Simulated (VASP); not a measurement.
# Fe in VASP: a series of runs

Fe is run at these levels: PBE; tasks: single point, relaxation of the atoms.

All numbers are computed with VASP 6.6.1; they aren't measurements. Logs are shortened: lines on timing, memory, paths and dates and some standing lists are left out, and cuts for length are marked.

## (1) The cell of the first run

The cell holds a slab with vacuum, 1 atom: a = 2.520 Å, b = 2.520 Å, c = 14.000 Å, α = 90.00°, β = 90.00°, γ = 120.00°.

## (2) Single point, PBE, collinear spin, ferromagnetic start

INCAR

```
PREC     = Accurate       # precision mode
ENCUT    = 520            # plane-wave cutoff, eV
EDIFF    = 1E-6           # SCF threshold, eV
ISMEAR   = -1             # smearing method
SIGMA    = 0.05           # smearing width, eV
LREAL    = F              # projectors in reciprocal space
LASPH    = T              # aspherical terms in the spheres
NELM     = 150            # most SCF steps
ALGO     = Normal         # electronic algorithm
ISIF     = 2              # what is computed and relaxed
LWAVE    = F              # write WAVECAR
LCHARG   = F              # write CHGCAR
ISPIN    = 2              # spin polarisation
MAGMOM   = 2.8            # initial moments
LORBIT   = 11             # projections on sites
LMAXMIX  = 4              # l up to which the mixer works
GGA      = PE             # functional
NBANDS   = 14             # bands
```

KPOINTS

```
regular mesh
0
Gamma
  12 12 1
```

POSCAR

```
Fe
1.0
    2.5199999899      0.0000000000      0.0000000000
   -1.2599999949      2.1823840088      0.0000000000
    0.0000000000      0.0000000000     14.0000000000
Fe
1
Direct
    0.0000000000      0.0000000000      0.5000000000
```

Potentials or basis: VASP PAW PBE potentials, release 64 (Fe).

Launch:

```
$ cat potpaw_PBE.64/Fe/POTCAR > POTCAR
$ mpirun -np 1 vasp_std > vasp.out
```

OUTCAR:

```text
PREC = Accurate
   ENCUT = 520
   EDIFF = 1E-6
   ISMEAR = -1
   LREAL = F
   LASPH = T
   NELM = 150
   ISIF = 2
   ISPIN = 2
   LORBIT = 11
   GGA = PE

 ion  position               nearest neighbor table
   1  0.000  0.000  0.500-

  LATTYP: Found a hexagonal cell.
 ALAT       =     2.5199999899
 C/A-ratio  =     5.5555555778

  Lattice vectors:

 A1 = (   2.5199999899,   0.0000000000,   0.0000000000)
 A2 = (  -1.2599999949,   2.1823840088,   0.0000000000)
 A3 = (   0.0000000000,   0.0000000000,  14.0000000000)

Analysis of symmetry for initial positions (statically):
=====================================================================
 Subroutine PRICEL returns:
 Original cell was already a primitive cell.

 Routine SETGRP: Setting up the symmetry group for a
 hexagonal supercell.

 Subroutine GETGRP returns: Found 24 space group operations
 (whereof 24 operations were pure point group operations)
 out of a pool of 24 trial point group operations.

The static configuration has the point symmetry D_6h.

Analysis of symmetry for dynamics (positions and initial velocities):
=====================================================================
 Subroutine PRICEL returns:
 Original cell was already a primitive cell.

 Routine SETGRP: Setting up the symmetry group for a
 hexagonal supercell.

 Subroutine GETGRP returns: Found 24 space group operations
 (whereof 24 operations were pure point group operations)
 out of a pool of 24 trial point group operations.

The dynamic configuration has the point symmetry D_6h.

Analysis of structural, dynamic, and magnetic symmetry:
=====================================================================
 Subroutine PRICEL returns:
 Original cell was already a primitive cell.

 Routine SETGRP: Setting up the symmetry group for a
 hexagonal supercell.

 Subroutine GETGRP returns: Found 24 space group operations
 (whereof 24 operations were pure point group operations)
 out of a pool of 24 trial point group operations.

The overall configuration has the point symmetry D_6h.

 Subroutine INISYM returns: Found 24 space group operations
 (whereof 24 operations are pure point group operations),
 and found     1 'primitive' translations

----------------------------------------------------------------------------------------

                                     Primitive cell

  volume of cell :      76.9945

  direct lattice vectors                    reciprocal lattice vectors
     2.519999990  0.000000000  0.000000000     0.396825398  0.229107251  0.000000000
    -1.259999995  2.182384009  0.000000000     0.000000000  0.458214501  0.000000000
     0.000000000  0.000000000 14.000000000     0.000000000  0.000000000  0.071428571
[... 120 lines left out ...]
  free energy    TOTEN  =        -6.67476051 eV

  energy without entropy =       -6.66466897  energy(sigma->0) =       -6.66971474

 E-fermi :  -2.8716     XC(G=0):  -3.3276

 val. band max:       -2.8825027710   @ k =   0.0833   0.0833   0.0000
 cond. band min:      -2.8468977877   @ k =   0.3333   0.0000   0.0000
 fundamental gap:      0.0356049833
 Fermi energy:        -2.8715660221

 spin component 1

 k-point     1 :       0.0000    0.0000    0.0000
  band No.  band energies     occupation
      1      -8.7569      1.00000
      2      -5.8116      1.00000
      3      -5.0588      1.00000
      4      -5.0588      1.00000
      5      -4.0616      1.00000
      6      -4.0616      1.00000
      7      -2.8004      0.19402
      8       1.2181      0.00000
      9       2.2484      0.00000
     10       2.7706      0.00000
     11       5.6571      0.00000
     12       6.3745      0.00000
     13      10.8409      0.00000
     14      11.5943      0.00000
[... 291 lines left out ...]
  band No.  band energies     occupation
      1      -5.4202      1.00000
      2      -5.4202      1.00000
      3      -5.3862      1.00000
      4      -5.3862      1.00000
      5      -4.8468      1.00000
      6       3.8709      0.00000
      7       3.8709      0.00000
      8       5.4251      0.00000
      9       7.3609      0.00000
     10       9.2889      0.00000
     11       9.2889      0.00000
     12      11.4693      0.00000
     13      11.4695      0.00000
     14      11.8617      0.00000
 Fermi energy:        -2.8715660221

 spin component 2

 k-point     1 :       0.0000    0.0000    0.0000
  band No.  band energies     occupation
      1      -8.1305      1.00000
      2      -3.1684      0.99736
      3      -2.5765      0.00273
      4      -2.5765      0.00273
      5      -2.5057      0.00066
      6      -1.2119      0.00000
      7      -1.2119      0.00000
      8       1.2464      0.00000
      9       2.1500      0.00000
     10       2.9102      0.00000
     11       5.6460      0.00000
     12       6.5228      0.00000
     13      10.8185      0.00000
     14      11.7517      0.00000
[... 292 lines left out ...]
      1      -3.4436      0.99999
      2      -3.4436      0.99999
      3      -2.9882      0.91159
      4      -2.9882      0.91159
      5      -1.4435      0.00000
      6       4.8689      0.00000
      7       4.8689      0.00000
      8       6.6372      0.00000
      9       8.3667      0.00000
     10       9.4829      0.00000
     11       9.4829      0.00000
     12      11.4109      0.00000
     13      11.4109      0.00000
     14      11.8341      0.00000

------------------------ aborting loop because EDIFF is reached ----------------------------------------

  FORCE on cell =-STRESS in cart. coord.  units (eV):
  Direction    XX          YY          ZZ          XY          YZ          ZX
  --------------------------------------------------------------------------------------
  -------------------------------------------------------------------------------------
  Total       -1.3332519     -1.3332519      0.0001092     -0.0000000      0.0000000      0.0000000
  in kB      -27.7436159    -27.7436159      0.0022723     -0.0000000      0.0000000      0.0000000
  external PRESSURE =     -18.4949865 kB  Pullay stress =       0.0000000 kB

 VOLUME and BASIS-vectors are now :
 -----------------------------------------------------------------------------
  energy-cutoff  :      520.00
  volume of cell :       76.99
      direct lattice vectors                 reciprocal lattice vectors
     2.519999990  0.000000000  0.000000000     0.396825398  0.229107251  0.000000000
    -1.259999995  2.182384009  0.000000000     0.000000000  0.458214501  0.000000000
     0.000000000  0.000000000 14.000000000     0.000000000  0.000000000  0.071428571

 POSITION                                       TOTAL-FORCE (eV/Angst)
 -----------------------------------------------------------------------------------
      0.00000      0.00000      7.00000         0.000000      0.000000      0.000000
 -----------------------------------------------------------------------------------
    total drift:                                0.000000      0.000000      0.000000

  FREE ENERGIE OF THE ION-ELECTRON SYSTEM (eV)
  ---------------------------------------------------
  free  energy   TOTEN  =        -6.6747605142 eV

  energy  without entropy=       -6.6646689662  energy(sigma->0) =       -6.66971474

 total charge

# of ion       s       p       d       tot
------------------------------------------
    1        0.478   0.295   6.152   6.925

 magnetization (x)

# of ion       s       p       d       tot
------------------------------------------
    1        0.014  -0.005   2.790   2.799
```

stdout:

```text
POSCAR found type information on POSCAR Fe
 POSCAR found :  1 types and       1 ions
 scaLAPACK will be used
 LDA part: xc-table for (Slater+PW92), standard interpolation
 POSCAR, INCAR and KPOINTS ok, starting setup
 FFT: planning ... GRIDC
 FFT: planning ... GRID_SOFT
 FFT: planning ... GRID
 WAVECAR not read
 entering main loop
```

Run time: 1.9 min. Hardware: 1 thread of Intel Xeon Platinum 8488C (Sapphire Rapids), shared host; peak memory 0.23 GiB.

Results:

- Free energy: -6.6748 eV
- Net moment: 2.85 μB per cell
- Site moments: Fe +2.80 μB
- Valence electrons inside the program's atomic spheres: Fe 6.92

## (3) Single point, PBE, collinear spin, ferromagnetic start

INCAR

```
SYSTEM = Fe
PREC = Accurate ; ENCUT = 520
EDIFF = 1E-7 ; ISMEAR = -1
SIGMA = 0.05 ; LREAL = .False.
LASPH = .True. ; NELM = 150
ALGO = Normal ; ISIF = 2
LWAVE = .False. ; LCHARG = .False.
ISPIN = 2 ; MAGMOM = 2.9
LORBIT = 11 ; LMAXMIX = 4
GGA = PE ; NBANDS = 14
```

KPOINTS

```
Automatic mesh
0
Gamma
  16 16 1
  0 0 0
```

POSCAR

```
Fe
1.0
    2.5199999900      0.0000000000      0.0000000000
   -1.2599999900      2.1823840100      0.0000000000
    0.0000000000      0.0000000000     14.0000000000
Fe
1
Direct
    0.0000000000      0.0000000000      0.5000000000
```

Potentials or basis: VASP PAW PBE potentials, release 64 (Fe).

Launch:

```
$ cat potpaw_PBE.64/Fe/POTCAR > POTCAR
$ mpirun -np 1 vasp_std > vasp.out
```

Run time: 2.9 min. Hardware: 1 thread of Intel Xeon Platinum 8488C (Sapphire Rapids), shared host; peak memory 0.24 GiB.

The run converged. Its results:

```yaml
Free_energy: -6.6602 eV
Net_moment: 2.97 μB per cell
Site_moments: Fe +2.89 μB
Valence_electrons_inside_the_program's_atomic_spheres: Fe 6.92
```

Levels at points of the mesh, in eV from the Fermi level:
Spin up:
| k point | band 3 | band 4 | band 5 | band 6 | band 7 | band 8 | band 9 | band 10 |
| --- | --- | --- | --- | --- | --- | --- | --- | --- |
| (0.00, 0.00, 0.00) | -2.21 | -2.21 | -1.22 | -1.22 | 0.06 | 4.08 | 5.11 | 5.64 |
| (0.50, 0.00, 0.00) | -1.99 | -1.56 | -0.25 | 2.01 | 6.25 | 7.71 | 9.99 | 11.60 |
Spin down:
```
           k point  band 1  band 2  band 3  band 4  band 5  band 6  band 7  band 8
(0.00, 0.00, 0.00)   -5.19   -0.25    0.37    0.37    0.42    1.70    1.70    4.13
(0.50, 0.00, 0.00)   -2.13   -0.97    1.28    1.36    2.34    2.64    7.74    8.42
```

(Continued in part 2 of 2.)
